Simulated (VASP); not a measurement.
Consider the following.

```
CaMn2P2
1.0
    3.68156     0.00000     0.00000
   -1.84078     3.18833     0.00000
    0.00000     0.00000     6.56555
Ca Mn P
1 2 2
Direct
  0.00000   0.00000   0.00000
  0.33333   0.66667   0.62319
  0.66667   0.33333   0.37681
  0.66667   0.33333   0.70928
  0.33333   0.66667   0.29072
```

Method: LDA (Ceperley-Alder, Perdew-Zunger), VASP's LDA PAW potentials (set 64) (plane waves; VASP). Numerical set-up: 400 eV cut-off, 11×11×5 Γ-centred mesh, tetrahedra with Blöchl corrections, potentials Ca_sv Mn_pv P.

The cores are frozen, which limits the accuracy of field gradients. The run has a spin-polarised start (0.9 μB on each Mn). Other spin orders were not tried in this run. The real compound is antiferromagnetic at low temperature, with large Mn moments and a clearly wider cell than this one. The gradients, above all at Mn, therefore belong to this compressed model cell and shouldn't be taken for those of the real ground state.

### Question
Give the principal components of the electric field gradient (V/Å²) and the asymmetry η at each nucleus.

### Answer

| atom | Vxx | Vyy | Vzz | η |
|---|---|---|---|---|
| Ca1 | 4.15 | 4.15 | -8.30 | 0.00 |
| Mn2 | 23.3 | 23.3 | -46.6 | 0.00 |
| Mn3 | 23.3 | 23.3 | -46.6 | 0.00 |
| P4 | -6.0 | -6.0 | 11.9 | 0.00 |
| P5 | -6.0 | -6.0 | 11.9 | 0.00 |

The structure comes from a computed database's CaMn2P2 entry (P-3m1); how it stands against other phases isn't given here. It was relaxed first, which changed the volume by -9 %.
